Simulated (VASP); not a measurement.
OSZICAR of a VASP run on BaS:

### OSZICAR
```
...
DAV:   8    -0.382731931837E+02    0.12215E+00   -0.18193E-01   624   0.165E+00    0.301E+00
DAV:   9    -0.381599770502E+02    0.11322E+00   -0.20896E-01   592   0.170E+00    0.578E-01
DAV:  10    -0.381551059895E+02    0.48711E-02   -0.24113E-02   632   0.485E-01    0.364E-01
DAV:  11    -0.381453193086E+02    0.97867E-02   -0.34466E-02   544   0.607E-01    0.255E-01
DAV:  12    -0.381461759130E+02   -0.85660E-03   -0.88584E-03   632   0.251E-01    0.185E-01
DAV:  13    -0.381484488657E+02   -0.22730E-02   -0.83881E-04   610   0.997E-02    0.959E-02
DAV:  14    -0.381531763336E+02   -0.47275E-02   -0.19821E-03   528   0.131E-01    0.515E-02
DAV:  15    -0.381543439367E+02   -0.11676E-02   -0.27325E-04   540   0.501E-02    0.557E-02
DAV:  16    -0.381553120949E+02   -0.96816E-03   -0.27121E-04   486   0.431E-02    0.105E-02
DAV:  17    -0.381554394069E+02   -0.12731E-03   -0.25094E-05   432   0.143E-02    0.123E-02
DAV:  18    -0.381557448209E+02   -0.30541E-03   -0.40516E-05   414   0.139E-02    0.819E-03
DAV:  19    -0.381558952507E+02   -0.15043E-03   -0.40056E-05   398   0.108E-02    0.781E-03
DAV:  20    -0.381559735992E+02   -0.78348E-04   -0.42165E-06   356   0.462E-03    0.328E-03
DAV:  21    -0.381561147257E+02   -0.14113E-03   -0.22870E-05   406   0.717E-03    0.535E-03
DAV:  22    -0.381561285933E+02   -0.13868E-04   -0.10934E-06   330   0.298E-03    0.280E-03
DAV:  23    -0.381561478947E+02   -0.19301E-04   -0.18866E-06   320   0.266E-03    0.116E-03
DAV:  24    -0.381561527216E+02   -0.48269E-05   -0.60458E-07   324   0.162E-03
   1 F= -.38156153E+02 E0= -.38156153E+02  d E =-.381562E+02
       N       E                     dE             d eps       ncg     rms          rms(c)
DAV:   1    -0.382479531437E+02   -0.91805E-01   -0.95483E+00   456   0.118E+01    0.167E+00
DAV:   2    -0.382757881636E+02   -0.27835E-01   -0.34168E-01   536   0.260E+00    0.623E-01
DAV:   3    -0.382745766017E+02    0.12116E-02   -0.13071E-02   674   0.427E-01    0.436E-01
DAV:   4    -0.382739169177E+02    0.65968E-03   -0.40285E-03   498   0.226E-01    0.192E-01
DAV:   5    -0.382740642409E+02   -0.14732E-03   -0.67175E-04   564   0.882E-02    0.359E-02
DAV:   6    -0.382741210322E+02   -0.56791E-04   -0.32272E-05   440   0.219E-02    0.212E-02
DAV:   7    -0.382741695510E+02   -0.48519E-04   -0.20904E-05   378   0.190E-02    0.110E-02
DAV:   8    -0.382741935498E+02   -0.23999E-04   -0.66470E-06   346   0.951E-03    0.384E-03
DAV:   9    -0.382742064549E+02   -0.12905E-04   -0.26343E-06   318   0.533E-03    0.292E-03
DAV:  10    -0.382742144990E+02   -0.80441E-05   -0.17345E-06   328   0.318E-03
   2 F= -.38274214E+02 E0= -.38274214E+02  d E =-.118062E+00
       N       E                     dE             d eps       ncg     rms          rms(c)
DAV:   1    -0.381992588341E+02    0.74948E-01   -0.85820E+01   462   0.356E+01    0.700E+00
DAV:   2    -0.384749848343E+02   -0.27573E+00   -0.33275E+00   524   0.813E+00    0.251E+00
DAV:   3    -0.384640780412E+02    0.10907E-01   -0.12667E-01   682   0.138E+00    0.190E+00
DAV:   4    -0.384574732244E+02    0.66048E-02   -0.28353E-02   498   0.611E-01    0.851E-01
DAV:   5    -0.384585610729E+02   -0.10878E-02   -0.86500E-03   568   0.323E-01    0.147E-01
DAV:   6    -0.384591181958E+02   -0.55712E-03   -0.69121E-04   580   0.933E-02    0.791E-02
DAV:   7    -0.384594391130E+02   -0.32092E-03   -0.15015E-04   512   0.477E-02    0.412E-02
DAV:   8    -0.384596146113E+02   -0.17550E-03   -0.10618E-04   448   0.384E-02    0.163E-02
DAV:   9    -0.384596985259E+02   -0.83915E-04   -0.25109E-05   414   0.171E-02    0.110E-02
DAV:  10    -0.384597617627E+02   -0.63237E-04   -0.14488E-05   362   0.104E-02    0.230E-03
DAV:  11    -0.384597843368E+02   -0.22574E-04   -0.51459E-06   340   0.553E-03    0.219E-03
DAV:  12    -0.384597993387E+02   -0.15002E-04   -0.68129E-06   354   0.498E-03    0.976E-04
DAV:  13    -0.384598014200E+02   -0.20814E-05   -0.78957E-07   336   0.221E-03
   3 F= -.38459801E+02 E0= -.38459801E+02  d E =-.303649E+00
       N       E                     dE             d eps       ncg     rms          rms(c)
DAV:   1    -0.384562258532E+02    0.35735E-02   -0.26830E+00   468   0.629E+00    0.891E-01
DAV:   2    -0.384639640735E+02   -0.77382E-02   -0.96344E-02   542   0.139E+00    0.318E-01
DAV:   3    -0.384636122990E+02    0.35177E-03   -0.36531E-03   684   0.226E-01    0.221E-01
DAV:   4    -0.384634196823E+02    0.19262E-03   -0.12059E-03   504   0.125E-01    0.930E-02
DAV:   5    -0.384634598621E+02   -0.40180E-04   -0.17950E-04   548   0.468E-02    0.224E-02
DAV:   6    -0.384634722478E+02   -0.12386E-04   -0.78432E-06   332   0.122E-02    0.138E-02
DAV:   7    -0.384634866484E+02   -0.14401E-04   -0.13438E-05   346   0.137E-02    0.443E-03
DAV:   8    -0.384634918284E+02   -0.51800E-05   -0.22018E-06   336   0.630E-03
   4 F= -.38463492E+02 E0= -.38463492E+02  d E =-.307339E+00
       N       E                     dE             d eps       ncg     rms          rms(c)
DAV:   1    -0.384633421619E+02    0.14449E-03   -0.77837E-02   468   0.107E+00    0.146E-01
DAV:   2    -0.384635636503E+02   -0.22149E-03   -0.27902E-03   548   0.236E-01    0.521E-02
DAV:   3    -0.384635521899E+02    0.11460E-04   -0.10515E-04   658   0.384E-02    0.357E-02
DAV:   4    -0.384635460160E+02    0.61739E-05   -0.37595E-05   402   0.225E-02
   5 F= -.38463546E+02 E0= -.38463546E+02  d E =-.307393E+00
       N       E                     dE             d eps       ncg     rms          rms(c)
DAV:   1    -0.384657728556E+02   -0.22207E-02   -0.55728E-01   456   0.243E+00    0.489E-01
DAV:   2    -0.384678900395E+02   -0.21172E-02   -0.26570E-02   536   0.606E-01    0.197E-01
DAV:   3    -0.384677108440E+02    0.17920E-03   -0.88927E-04   704   0.103E-01    0.139E-01
DAV:   4    -0.384675420572E+02    0.16879E-03   -0.70842E-04   482   0.850E-02    0.731E-02
DAV:   5    -0.384675468498E+02   -0.47926E-05   -0.13307E-04   488   0.354E-02    0.151E-02
DAV:   6    -0.384675415832E+02    0.52666E-05   -0.13152E-05   376   0.135E-02
   6 F= -.38467542E+02 E0= -.38467542E+02  d E =-.399557E-02
       N       E                     dE             d eps       ncg     rms          rms(c)
DAV:   1    -0.384672879543E+02    0.25890E-03   -0.39619E-01   456   0.205E+00    0.409E-01
DAV:   2    -0.384687897696E+02   -0.15018E-02   -0.18904E-02   536   0.513E-01    0.170E-01
DAV:   3    -0.384686572781E+02    0.13249E-03   -0.63489E-04   704   0.870E-02    0.120E-01
DAV:   4    -0.384685289972E+02    0.12828E-03   -0.52881E-04   466   0.731E-02    0.631E-02
DAV:   5    -0.384685323235E+02   -0.33263E-05   -0.10037E-04   488   0.308E-02    0.137E-02
DAV:   6    -0.384685288195E+02    0.35040E-05   -0.99072E-06   346   0.123E-02
   7 F= -.38468529E+02 E0= -.38468529E+02  d E =-.498280E-02
       N       E                     dE             d eps       ncg     rms          rms(c)
DAV:   1    -0.384691823522E+02   -0.65003E-03   -0.26996E-01   456   0.184E+00    0.242E-01
DAV:   2    -0.384700364661E+02   -0.85411E-03   -0.99021E-03   504   0.398E-01    0.108E-01
DAV:   3    -0.384700201282E+02    0.16338E-04   -0.34391E-04   670   0.678E-02    0.695E-02
DAV:   4    -0.384699906921E+02    0.29436E-04   -0.18374E-04   438   0.446E-02    0.418E-02
DAV:   5    -0.384699948396E+02   -0.41475E-05   -0.30942E-05   448   0.189E-02
   8 F= -.38469995E+02 E0= -.38469995E+02  d E =-.146602E-02
       N       E                     dE             d eps       ncg     rms          rms(c)
DAV:   1    -0.384653981715E+02    0.45925E-02   -0.24276E+00   456   0.551E+00    0.762E-01
DAV:   2    -0.384730683774E+02   -0.76702E-02   -0.89255E-02   510   0.120E+00    0.328E-01
DAV:   3    -0.384729442188E+02    0.12416E-03   -0.31078E-03   670   0.205E-01    0.211E-01
DAV:   4    -0.384726935446E+02    0.25067E-03   -0.15753E-03   534   0.133E-01    0.123E-01
DAV:   5    -0.384727257524E+02   -0.32208E-04   -0.26109E-04   544   0.515E-02    0.499E-02
DAV:   6    -0.384727225857E+02    0.31667E-05   -0.87576E-06   362   0.104E-02
   9 F= -.38472723E+02 E0= -.38472723E+02  d E =-.419377E-02
       N       E                     dE             d eps       ncg     rms          rms(c)
DAV:   1    -0.384409161095E+02    0.31810E-01   -0.97295E+00   456   0.111E+01    0.169E+00
DAV:   2    -0.384719805469E+02   -0.31064E-01   -0.35944E-01   510   0.241E+00    0.698E-01
DAV:   3    -0.384715343860E+02    0.44616E-03   -0.12607E-02   670   0.414E-01    0.461E-01
DAV:   4    -0.384705767609E+02    0.95763E-03   -0.53956E-03   534   0.248E-01    0.263E-01
DAV:   5    -0.384707060355E+02   -0.12927E-03   -0.10526E-03   560   0.101E-01    0.100E-01
DAV:   6    -0.384706942837E+02    0.11752E-04   -0.38443E-05   408   0.207E-02    0.852E-02
DAV:   7    -0.384707014158E+02   -0.71322E-05   -0.11316E-04   428   0.383E-02    0.181E-02
DAV:   8    -0.384707035775E+02   -0.21617E-05   -0.78064E-06   336   0.121E-02
  10 F= -.38470704E+02 E0= -.38470704E+02  d E =-.217476E-02
       N       E                     dE             d eps       ncg     rms          rms(c)
DAV:   1    -0.384577631412E+02    0.12938E-01   -0.50689E+00   456   0.799E+00    0.105E+00
DAV:   2    -0.384740172917E+02   -0.16254E-01   -0.18839E-01   510   0.173E+00    0.456E-01
DAV:   3    -0.384736442735E+02    0.37302E-03   -0.66931E-03   662   0.306E-01    0.291E-01
DAV:   4    -0.384730947852E+02    0.54949E-03   -0.28469E-03   524   0.176E-01    0.174E-01
DAV:   5    -0.384731562296E+02   -0.61444E-04   -0.58862E-04   568   0.756E-02    0.664E-02
DAV:   6    -0.384731539840E+02    0.22456E-05   -0.31626E-05   390   0.199E-02
  11 F= -.38473154E+02 E0= -.38473154E+02  d E =-.462516E-02
```

### Question
Which electronic solver shows in the log?

### Answer
It is blocked Davidson (ALGO = Normal, or the opening steps of other solvers). The INCAR had ALGO = Normal.

### Question
Can the final energy be trusted as converged?

### Answer
Self-consistency was reached. It stopped with EDIFF = 1E-5, NELM = 100, NSW = 50 and EDIFFG = -0.03 after 11 ionic steps (PBE GGA, plane waves, VASP's PBE PAW potentials (set 64)).

The cell is a thin slab with vacuum, built from BaS (rock salt): (110) face.
